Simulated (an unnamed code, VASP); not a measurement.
**Li2HgF4: VASP beside the unnamed code**

Wanted: the spread between two codes on one cell, functional and k mesh. The cell is generated by rule, not measured, and may not be a known phase. The cell is taken from a series of runs on this material, whose earlier steps may have relaxed, scaled, displaced or heated it; both programs get it as it stands.

Main program and level: unnamed code; plane waves, with VASP 6.6.1 beside it; PBEsol.

## Step 1: The starting structure

It takes space group C2/m (No. 12, monoclinic). The conventional cell has a = 8.296 Å, b = 5.747 Å, c = 6.140 Å, α = 90.00°, β = 130.21°, γ = 90.00°. Nearest to Li lie 4 F at 1.83 to 2.00 Å. Nearest to Hg lie 2 F at 2.07 Å. F has 2 Li at 1.83 to 2.00 Å and 1 Hg at 2.07 Å nearest. Nearest to F lie 2 Li at 1.85 Å. Farther neighbours and most contacts between anions are not listed.

## Step 2: VASP: relaxation of cell and atoms, PBEsol, pair 1

The relaxed volume is the usual yardstick between codes: in a stiff, nearly cubic crystal its relative difference is about their pressure difference at one cell divided by the bulk modulus.

Lines of VASP's logs that name or quote its potential files are left out.

Input file INCAR:

```
SYSTEM = Li2HgF4
PREC = Accurate
ENCUT = 750
EDIFF = 1E-07
NELM = 120
ISMEAR = 0
SIGMA = 0.01
LREAL = .FALSE.
ALGO = Normal
GGA = PS
NBANDS = 30
LORBIT = 11
LWAVE = .FALSE.
LCHARG = .FALSE.
ISIF = 3
IBRION = 2
NSW = 80
EDIFFG = -0.005
LASPH = .TRUE.
GGA_COMPAT = .FALSE.
NELMIN = 4
EFERMI = MIDGAP
KPAR = 2
```

Input file POSCAR:

```
Li2HgF4
1.0
    4.1479050000     -2.8734330000      0.0000000000
    4.1479050000      2.8734330000      0.0000000000
   -3.9637640000      0.0000000000      4.6889980000
Li Hg F
2 1 4
Direct
    0.1850167749      0.1850167749      0.7651530242
    0.8149832251      0.8149832251      0.2348469758
    0.0000000000      0.0000000000      0.0000000000
    0.1207326868      0.1207326868      0.4186229126
    0.8792673132      0.8792673132      0.5813770874
    0.5000000000      0.0000000000      0.0000000000
    0.0000000000      0.5000000000      0.0000000000
```

Input file KPOINTS:

```
Automatic mesh
0
Gamma
6 6 4
0 0 0
```

Potentials, in the order of the species: Li_sv, Hg and F (PBE family, release 64).

The run is started by

```bash
> mpirun -np 2 vasp_std
```

Numbers of over 12 decimals in the logs are rounded to 6 here.

Output:

```text
[banner, memory and clock lines left out]
running    2 mpi-ranks, on    1 nodes
 distrk:  each k-point on    1 cores,    2 groups
 distr:  one band on    1 cores,    1 groups

 POSCAR found type information on POSCAR LiHgF
 POSCAR found :  3 types and       7 ions
|                                                                             |
|               ----> ADVICE to this user running VASP <----                  |
|                                                                             |
|     You enforced a specific xc type in the INCAR file but a different       |
|     [... a line on the potential file left out ...]
|     I HOPE YOU KNOW WHAT YOU ARE DOING!                                     |
|                                                                             |

 LDA part: xc-table for (Slater+PW92), standard interpolation
 POSCAR, INCAR and KPOINTS ok, starting setup
 FFT: planning ... GRIDC
 FFT: planning ... GRID_SOFT
 FFT: planning ... GRID
 WAVECAR not read
 entering main loop
       N       E                     dE             d eps       ncg     rms          rms(c)
DAV:   1     0.489038378721E+03    0.48904E+03   -0.29043E+04  2820   0.200E+03
DAV:   2     0.127087671675E+02   -0.47633E+03   -0.45217E+03  3256   0.455E+02
DAV:   3    -0.269780050976E+02   -0.39687E+02   -0.39406E+02  3288   0.130E+02
DAV:   4    -0.317767693668E+02   -0.47988E+01   -0.47865E+01  5416   0.238E+01
DAV:   5    -0.318377980939E+02   -0.61029E-01   -0.61026E-01  3280   0.363E+00    0.144E+01
DAV:   6    -0.275187551947E+02    0.43190E+01   -0.13486E+01  3538   0.331E+01    0.104E+01
DAV:   7    -0.273523434276E+02    0.16641E+00   -0.11731E+00  3242   0.799E+00    0.762E+00
DAV:   8    -0.272624873876E+02    0.89856E-01   -0.47956E-01  3174   0.575E+00    0.151E+00
DAV:   9    -0.272546673586E+02    0.78200E-02   -0.81048E-02  3496   0.206E+00    0.533E-01
DAV:  10    -0.272573938561E+02   -0.27265E-02   -0.40396E-03  3492   0.511E-01    0.316E-01
DAV:  11    -0.272608536554E+02   -0.34598E-02   -0.23799E-03  2960   0.399E-01    0.127E-01
DAV:  12    -0.272613872912E+02   -0.53364E-03   -0.58793E-04  3222   0.168E-01    0.870E-02
DAV:  13    -0.272614273465E+02   -0.40055E-04   -0.16571E-04  3230   0.111E-01    0.188E-02
DAV:  14    -0.272614615822E+02   -0.34236E-04   -0.33938E-05  3010   0.482E-02    0.149E-02
DAV:  15    -0.272614654247E+02   -0.38425E-05   -0.57391E-06  3210   0.230E-02    0.302E-03
DAV:  16    -0.272614661297E+02   -0.70504E-06   -0.13292E-06  3064   0.982E-03    0.348E-03
DAV:  17    -0.272614662519E+02   -0.12213E-06   -0.27089E-07  3026   0.500E-03    0.642E-04
DAV:  18    -0.272614662591E+02   -0.71796E-08   -0.28730E-08  2046   0.158E-03
   1 F= -.27261466E+02 E0= -.27261466E+02  d E =-.272615E+02
[... from here on, the cycles between the ionic steps are left out ...]
   2 F= -.27264720E+02 E0= -.27264720E+02  d E =-.325357E-02
   3 F= -.27264842E+02 E0= -.27264842E+02  d E =-.337562E-02
   4 F= -.27265408E+02 E0= -.27265408E+02  d E =-.566056E-03
   5 F= -.27265988E+02 E0= -.27265988E+02  d E =-.114605E-02
   6 F= -.27266331E+02 E0= -.27266331E+02  d E =-.343280E-03
   7 F= -.27266583E+02 E0= -.27266583E+02  d E =-.595178E-03
   8 F= -.27266719E+02 E0= -.27266719E+02  d E =-.136383E-03
   9 F= -.27266728E+02 E0= -.27266728E+02  d E =-.144402E-03
  10 F= -.27266818E+02 E0= -.27266818E+02  d E =-.906386E-04
  11 F= -.27266831E+02 E0= -.27266831E+02  d E =-.103047E-03
  12 F= -.27266831E+02 E0= -.27266831E+02  d E =-.103140E-03
 curvature:  -2.21 expect dE=-0.198E-04 dE for cont linesearch -0.792E-08
 trial: gam= 0.09701 g(F)=  0.475E-05 g(S)=  0.418E-05 ort =-0.106E-05 (trialstep = 0.123E+01)
 search vector abs. value=  0.117E-04
 bond charge predicted
       N       E                     dE             d eps       ncg     rms          rms(c)
DAV:   1    -0.272668807282E+02   -0.50041E-04   -0.46796E-03  2820   0.510E-01    0.559E-02
DAV:   2    -0.272668413218E+02    0.39406E-04   -0.21969E-04  3048   0.104E-01    0.108E-02
DAV:   3    -0.272668393705E+02    0.19513E-05   -0.94281E-06  4102   0.356E-02    0.118E-02
DAV:   4    -0.272668391779E+02    0.19264E-06   -0.78675E-07  3438   0.738E-03    0.877E-03
DAV:   5    -0.272668392805E+02   -0.10268E-06   -0.26706E-07  2266   0.421E-03    0.705E-04
DAV:   6    -0.272668393112E+02   -0.30639E-07   -0.69146E-08  1542   0.299E-03
  13 F= -.27266839E+02 E0= -.27266839E+02  d E =-.866118E-05
 trial-energy change:   -0.000009  1 .order   -0.000009   -0.000011   -0.000007
 step:   3.3017(harm=  3.3017)  dis= 0.00091  next Energy=   -27.266845 (dE=-0.146E-04)
 reached required accuracy - stopping structural energy minimisation
```

Parts of OUTCAR (step 2):

```text
ion  position               nearest neighbor table
   1  0.185  0.185  0.765-   4 1.83   6 1.85   7 1.85   5 2.00   3 2.70
   2  0.815  0.815  0.235-   5 1.83   6 1.85   7 1.85   4 2.00   3 2.70
   3  0.000  0.000  0.000-   4 2.07   5 2.07   6 2.52   7 2.52   7 2.52   6 2.52   1 2.70   2 2.70

  LATTYP: Found a base centered monoclinic cell.
 ALAT       =     8.2958100000
 B/A-ratio  =     0.6927432041
 C/A-ratio  =     0.7401182129
 COS(beta)  =    -0.6455767790

 Subroutine GETGRP returns: Found  4 space group operations
 (whereof  4 operations were pure point group operations)

The static configuration has the point symmetry C_2h.

 Found     47 irreducible k-points:

   k-points           NKPTS =     47   k-points in BZ     NKDIM =     47   number of bands    NBANDS=     30

   dimension x,y,z NGX =    48 NGY =   48 NGZ =   56
   dimension x,y,z NGXF=    96 NGYF=   96 NGZF=  112

   ENCUT  =  750.0 eV  55.12 Ry    7.42 a.u.  11.27 11.27 13.71*2*pi/ulx,y,z

   NELECT =      46.0000    total number of electrons

 k-points in reciprocal lattice and weights: Automatic mesh
   0.00000000  0.00000000  0.00000000       0.007
   0.16666667 -0.00000000  0.00000000       0.028
   0.33333333  0.00000000  0.00000000       0.028
   0.50000000 -0.00000000  0.00000000       0.014
   0.16666667  0.16666667  0.00000000       0.014
   0.33333333  0.16666667  0.00000000       0.028
   0.50000000  0.16666667  0.00000000       0.028
  -0.33333333  0.16666667 -0.00000000       0.028
  -0.16666667  0.16666667  0.00000000       0.014
[...]
-0.33333333  0.33333333  0.50000000       0.014
   0.50000000  0.50000000  0.50000000       0.007

 average (electrostatic) potential at core
       1 -63.3808       2 -63.3808       3 -43.2270       4 -79.8138       5 -79.8138
       6 -79.1945       7 -79.1945

 E-fermi :  -1.5165

 k-point     1 :       0.0000    0.0000    0.0000
  band No.  band energies     occupation
    ...
     19      -4.4953      2.00000
     20      -4.1492      2.00000
     21      -4.0043      2.00000
     22      -3.9691      2.00000
     23      -3.5792      2.00000
     24      -0.2807      0.00000
     25       5.7635      0.00000
     26       6.3615      0.00000
     27       7.3227      0.00000
     28       7.3846      0.00000
    ...

 k-point     2 :       0.1667   -0.0000    0.0000
  band No.  band energies     occupation
    ...
     19      -4.3296      2.00000
     20      -4.0986      2.00000
     21      -3.9776      2.00000
     22      -3.7703      2.00000
     23      -3.5843      2.00000
     24      -0.0474      0.00000
     25       5.1190      0.00000
     26       6.3665      0.00000
     27       7.3878      0.00000
     28       8.1712      0.00000
    ...

 k-point     3 :       0.3333    0.0000    0.0000
  band No.  band energies     occupation
    ...
     19      -4.3546      2.00000
     20      -4.0433      2.00000
     21      -3.9426      2.00000
     22      -3.7747      2.00000
     23      -3.0863      2.00000
     24       0.5603      0.00000
     25       4.2222      0.00000
     26       6.0639      0.00000
     27       7.7908      0.00000
     28       8.2305      0.00000
    ...

  Total       -0.0019760     -0.0077326     -0.0113621      0.0000000      0.0000000     -0.0054192
  in kB       -0.0285541     -0.1117372     -0.1641853      0.0000000      0.0000000     -0.0783088
  external PRESSURE =      -0.1014922 kB  Pullay stress =       0.0000000 kB

  energy-cutoff  :      750.00
  volume of cell :      110.88
      direct lattice vectors                 reciprocal lattice vectors
     4.108244244 -2.862900501 -0.027175272     0.122382268 -0.174648054  0.102160868
     4.108244244  2.862900501 -0.027175272     0.122382268  0.174648054  0.102160868
    -3.956527052  0.000000000  4.739669538     0.001403377  0.000000000  0.212156668

 POSITION                                       TOTAL-FORCE (eV/Angst)
 -----------------------------------------------------------------------------------
     -1.50685      0.00000      3.60329         0.002818      0.000000      0.003566
      5.76681      0.00000      1.08203        -0.002818      0.000000     -0.003566
      0.00000      0.00000     -0.00000         0.000000      0.000000      0.000000
     -0.65615      0.00000      1.99141         0.001291      0.000000      0.001893
      4.91611      0.00000      2.69391        -0.001291      0.000000     -0.001893
     -1.90240     -1.43145      4.72608         0.000000     -0.000000      0.000000
      2.05412      1.43145     -0.01359         0.000000      0.000000      0.000000
 -----------------------------------------------------------------------------------
    total drift:                               -0.000000     -0.000000     -0.000000

  FREE ENERGIE OF THE ION-ELECTRON SYSTEM (eV)
  ---------------------------------------------------
  free  energy   TOTEN  =       -27.2668393112 eV

  energy  without entropy=      -27.2668393112  energy(sigma->0) =      -27.26683931

 reached required accuracy - stopping structural energy minimisation

 total charge
# of ion       s       p       d       tot
------------------------------------------
    1        2.022   0.062   0.000   2.084
    2        2.022   0.062   0.000   2.084
    3        0.502   0.263   9.512  10.277
    4        1.727   4.339   0.000   6.066
    5        1.727   4.339   0.000   6.066
    6        1.728   4.339   0.000   6.067
    7        1.728   4.339   0.000   6.067
--------------------------------------------------
tot         11.457  17.742   9.512  38.711

[... 3 further parts left out ...]
```

[end of part 1 of 3]

[Lines on the potential files, build, host, timing and source positions are cut from VASP's logs without a mark.]

[Logs are printed without paths, hosts, clocks, repeated set-up lines and the standing remarks that a program may print on its own settings, such as how far it seeks lower states.]

[Hosts, paths, dates, database ids (printed as entryN), source tags and the programs' standing remarks are cut or masked in the printed files.]

[VASP runs that did not converge can be left out without a line of their own.]
